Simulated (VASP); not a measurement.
Crystal: TbO.

```
Tb O
1.0
     2.78384    0.00000    0.00000
     0.00000    2.78384    0.00000
     0.00000    0.00000    2.78384
Tb O
1 1
Direct
  0.00000 0.00000 0.00000
  0.50000 0.50000 0.50000
```

The cell comes from a database or a generator and needn't be the stable form of this composition.

Base run:

- Program: VASP 6.6.1
- Functional: r2SCAN
- Potentials or basis: VASP PAW PBE potentials, release 64 (Tb, O)
- Cutoff: 520 eV
- k mesh: 7 × 7 × 7
- Occupations: gaussian, width 0.05 eV
- Spin: no spin polarisation
- Hubbard terms: Tb f U = 3 eV

Its results: band gap on the k mesh none (metal or under the smearing width); pressure 38.5 GPa.

The run is repeated on the same cell with these changes: spin from no spin polarisation to collinear spin, random start; further incar settings from ALGO = Normal; EDIFF = 1e-07 to ALGO = Normal; EDIFF = 1e-07; NBANDS = 24. What comes out?

Band gap on the k mesh none (metal or under the smearing width); pressure 42.4 GPa; net moment -6.22 μB per cell; site moments Tb -5.99; O +0.01 μB.

Caveats: the pressure on the cell as given is tens of GPa; the PAW data sets were made with another functional, which shifts forces and pressure a little; an odd number of electrons without spin polarisation forces a metal (some runs); a magnetic or distorted state may lie lower (some runs); U without spin polarisation on a metal has little footing (some runs); the magnetic or orbital state may not be the lowest (some runs); spin-orbit coupling is left out, which moves the levels of the heavy elements (some runs).

Of two timed runs behind this (r2SCAN+U single point; inputs of 2 atoms), the shorter took 72 s of wall time and the longer 80 s, on one MPI rank of Intel Xeon 6975P-C (Granite Rapids). Launch command: `mpirun -np 1 vasp_std > vasp.out`. The hosts were shared with other jobs, which can slow a run.
